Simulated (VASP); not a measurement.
Here is a VASP 6.6.1 calculation.

INCAR

```
SYSTEM = NiTeS
  PREC = Accurate
  ENCUT = 520
  EDIFF = 1E-6
  ISMEAR = 0
  SIGMA = 0.1
  LREAL = .False.
  LASPH = .True.
  NELM = 60
  ALGO = Fast
  ISIF = 2
  LWAVE = .False.
  LCHARG = .False.
  LDIPOL = .True.
  IDIPOL = 3
  DIPOL = 0.5 0.5 0.500
  GGA = PE
  IVDW = 12
  NBANDS = 18
```

KPOINTS

```
Automatic mesh
0
Gamma
  9 9 1
  0 0 0
```

File POSCAR:

```
NiTeS
1.0
    3.4687174995      0.0000000000      0.0000000000
   -1.7343587497      3.0039974731      0.0000000000
    0.0000000000      0.0000000000     32.0000000000
Ni S Te
1 1 1
Direct
    0.0000000000      0.0000000000      0.5065522329
    0.3333333333      0.6666666667      0.5390354875
    0.3333333333      0.6666666667      0.4544122797
```

Potentials or basis: VASP PAW PBE potentials, release 64 (Ni, S, Te).

Launch:

```bash
$ cat potpaw_PBE.64/Ni/POTCAR potpaw_PBE.64/S/POTCAR potpaw_PBE.64/Te/POTCAR > POTCAR
$ mpirun -np 1 vasp_std > vasp.out
```

Question: What does it give for the largest force?

Answer: 0.033 eV/Å.

Question: Estimate the band gap on the k mesh.

Answer: None (metal or under the smearing width).

Question: Estimate the dispersion energy per atom.

Answer: -0.286 eV.

Forces on the atoms (eV/Å):
```
Ni   0.000  0.000  0.005
S    0.000  0.000 -0.033
Te   0.000  0.000  0.028
```

Caveat: the run has no spin polarisation. With open d or f shells a metallic result of PBE can be an artefact of self-interaction; +U or a hybrid may open a gap.

The PBE+D3(BJ) single point behind this (3 atoms in its input) took 3.5 min of wall time on one MPI rank of AMD EPYC 7R43 (Zen 3). The host was shared, so the time is rough.
